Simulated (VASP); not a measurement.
Output of a VASP run:

OSZICAR:
```
...
DAV:  14    -0.163911479392E+02    0.57444E-06   -0.24292E-06   945   0.140E-02
   1 F= -.16391148E+02 E0= -.16391466E+02  d E =-.163911E+02
       N       E                     dE             d eps       ncg     rms          rms(c)
DAV:   1    -0.163942016497E+02   -0.30531E-02   -0.11632E-01  1528   0.240E+00    0.338E-01
DAV:   2    -0.163929314797E+02    0.12702E-02   -0.80120E-03  1598   0.830E-01    0.170E-01
DAV:   3    -0.163926485477E+02    0.28293E-03   -0.67506E-04  1815   0.261E-01    0.617E-02
DAV:   4    -0.163925502420E+02    0.98306E-04   -0.35220E-04  1654   0.120E-01    0.557E-02
DAV:   5    -0.163925502499E+02   -0.78983E-08   -0.21130E-05  1766   0.349E-02    0.444E-02
DAV:   6    -0.163925498682E+02    0.38163E-06   -0.52142E-06  1577   0.223E-02
   2 F= -.16392550E+02 E0= -.16392837E+02  d E =-.140193E-02
       N       E                     dE             d eps       ncg     rms          rms(c)
DAV:   1    -0.164016565930E+02   -0.91063E-02   -0.56039E-01  1528   0.528E+00    0.728E-01
DAV:   2    -0.163955527846E+02    0.61038E-02   -0.39805E-02  1598   0.184E+00    0.379E-01
DAV:   3    -0.163941293408E+02    0.14234E-02   -0.34777E-03  1801   0.595E-01    0.136E-01
DAV:   4    -0.163936511462E+02    0.47819E-03   -0.17512E-03  1675   0.268E-01    0.123E-01
DAV:   5    -0.163936507866E+02    0.35965E-06   -0.10329E-04  1745   0.775E-02    0.100E-01
DAV:   6    -0.163936492411E+02    0.15455E-05   -0.24320E-05  1654   0.478E-02    0.412E-02
DAV:   7    -0.163936469936E+02    0.22474E-05   -0.83753E-06  1584   0.259E-02    0.115E-02
DAV:   8    -0.163936469816E+02    0.11999E-07   -0.61095E-07   757   0.548E-03
   3 F= -.16393647E+02 E0= -.16393794E+02  d E =-.249904E-02
       N       E                     dE             d eps       ncg     rms          rms(c)
DAV:   1    -0.164087375094E+02   -0.15091E-01   -0.29623E-01  1535   0.478E+00    0.792E-01
DAV:   2    -0.163967752933E+02    0.11962E-01   -0.90572E-02  1528   0.302E+00    0.524E-01
DAV:   3    -0.163937059902E+02    0.30693E-02   -0.87033E-03  1584   0.981E-01    0.157E-01
DAV:   4    -0.163932583903E+02    0.44760E-03   -0.19470E-03  1577   0.243E-01    0.720E-02
DAV:   5    -0.163931806418E+02    0.77749E-04   -0.28618E-04  1696   0.141E-01    0.109E-01
DAV:   6    -0.163931913290E+02   -0.10687E-04   -0.35777E-05  1605   0.520E-02    0.471E-02
DAV:   7    -0.163931832790E+02    0.80500E-05   -0.20900E-05  1549   0.443E-02    0.263E-02
DAV:   8    -0.163931834013E+02   -0.12227E-06   -0.24092E-06  1141   0.100E-02
   4 F= -.16393183E+02 E0= -.16393222E+02  d E =0.463580E-03
       N       E                     dE             d eps       ncg     rms          rms(c)
DAV:   1    -0.164002466563E+02   -0.70634E-02   -0.12253E-01  1528   0.307E+00    0.506E-01
DAV:   2    -0.163952845034E+02    0.49622E-02   -0.35947E-02  1528   0.194E+00    0.336E-01
DAV:   3    -0.163940837766E+02    0.12007E-02   -0.34760E-03  1584   0.614E-01    0.109E-01
DAV:   4    -0.163938979271E+02    0.18585E-03   -0.73428E-04  1591   0.148E-01    0.483E-02
DAV:   5    -0.163938658345E+02    0.32093E-04   -0.12074E-04  1696   0.888E-02    0.696E-02
DAV:   6    -0.163938703210E+02   -0.44865E-05   -0.18002E-05  1584   0.376E-02    0.274E-02
DAV:   7    -0.163938668773E+02    0.34437E-05   -0.89407E-06  1535   0.290E-02    0.164E-02
DAV:   8    -0.163938669010E+02   -0.23740E-07   -0.98653E-07   750   0.637E-03
   5 F= -.16393867E+02 E0= -.16393977E+02  d E =-.219919E-03
```

OUTCAR:
```
------------------------ aborting loop because EDIFF is reached ----------------------------------------
  FORCE on cell =-STRESS in cart. coord.  units (eV):
  Direction    XX          YY          ZZ          XY          YZ          ZX
  --------------------------------------------------------------------------------------
  Total       -0.0365345     -0.0365345      0.0515645     -0.0000000     -0.0000000     -0.0000000
  in kB       -0.8231152     -0.8231151      1.1617382     -0.0000000     -0.0000000     -0.0000000
  external PRESSURE =      -0.1614974 kB  Pullay stress =       0.0000000 kB
  volume of cell :       71.11
      direct lattice vectors                 reciprocal lattice vectors
     4.028455092  0.000000000 -0.000000000     0.248234119  0.143318051 -0.000000000
    -2.014227546  3.488744071  0.000000000    -0.000000000  0.286636102 -0.000000000
     0.000000000  0.000000000  5.059944052     0.000000000  0.000000000  0.197630644
  FREE ENERGIE OF THE ION-ELECTRON SYSTEM (eV)
  ---------------------------------------------------
  free  energy   TOTEN  =       -16.3938669010 eV

  energy  without entropy=      -16.3941967119  energy(sigma->0) =      -16.39397684

 reached required accuracy - stopping structural energy minimisation
```
(Selected blocks of OUTCAR.)

File POSCAR:
```
PtTe2
1
    4.0165237488     0.0000000000    -0.0000000000
   -2.0082618744     3.4784112280     0.0000000000
   -0.0000000000    -0.0000000000     5.1326414670
Te Pt
2 1
Direct
  0.3333330000   0.6666670000   0.2616302286
  0.6666670000   0.3333330000   0.7383697714
  0.0000000000   0.0000000000   0.0000000000
```

**Question.** Write an INCAR and KPOINTS that could have produced this output.

**Answer.** This is not unique; one that fits is the input of the run itself, LDA (Ceperley-Alder, Perdew-Zunger), plane waves, VASP's LDA PAW potentials (set 64).

### INCAR
```
SYSTEM = PtTe2
PREC = Accurate; ENCUT = 480; LREAL = F
LASPH = T
EDIFF = 1E-6; NELM = 100; ALGO = Normal
LMAXMIX = 6
ISMEAR = 1; SIGMA = 0.1
IBRION = 2; NSW = 60; ISIF = 3
EDIFFG = -0.02
LWAVE = F; LCHARG = F
```

### KPOINTS
```
Automatic mesh
0
Gamma
8 8 6
0 0 0
```

POTCAR, in this order: Te Pt (LDA.64 set). Program: vasp_std.

The compound is PtTe2 in the 1T layered structure. This run relaxes it. Symmetry was kept, so distortions that lower it aren't found. The start is the result of an earlier pass.
